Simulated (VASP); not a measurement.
A run of VASP 6.6.1:

The input INCAR:

```
SYSTEM = LiIrF5
PREC = Accurate
ENCUT = 520
EDIFF = 1E-6
ISMEAR = -1
SIGMA = 0.05
LREAL = .False.
LASPH = .True.
NELM = 150
ALGO = Normal
ISIF = 2
LWAVE = .False.
LCHARG = .False.
LMAXMIX = 4
LDAU = .True.
LDAUTYPE = 2
LDAUL = -1 2 -1
LDAUU = 0 5 0
LDAUJ = 0 0 0
LDAUPRINT = 1
GGA = PE
NBANDS = 32
```

The input KPOINTS:

```
Automatic mesh
0
Gamma
  4 4 3
  0 0 0
```

File POSCAR:

```
LiIrF5
1.0
    2.5795800000      4.4135230000     -0.0034800000
   -2.5988240000      4.4246330000      0.0159470000
   -2.6098420000      1.4850370000      4.5837180000
Li Ir F
1 1 5
Direct
    0.4645411389     -0.0110880194      0.4387644318
    0.9982200807      0.9664397151      0.0048676624
    0.2628551460      0.1464846507      0.8045199869
    0.5976740105      0.4314318160      0.7765843934
    0.7044367561      0.8734804880      0.2509140062
    0.3832201801      0.4927533925      0.2821438116
    0.0523705541      0.1909407331      0.1659727578
```

Potentials or basis: VASP PAW PBE potentials, release 64 (Li_sv, Ir, F).

Launch:

```console
$ cat potpaw_PBE.64/Li_sv/POTCAR potpaw_PBE.64/Ir/POTCAR potpaw_PBE.64/F/POTCAR > POTCAR
$ mpirun -np 1 vasp_std > vasp.out
```

Hardware: 1 thread of Intel(R) Xeon(R) Platinum 8488C (Sapphire Rapids) (shared host).

**Question.** How long does it take, and how much memory?

**Answer.** Wall time 100 s on 1 thread of Intel(R) Xeon(R) Platinum 8488C (Sapphire Rapids), on a shared host, peak memory 0.28 GiB. Counts: scf iterations 22, k points 26.
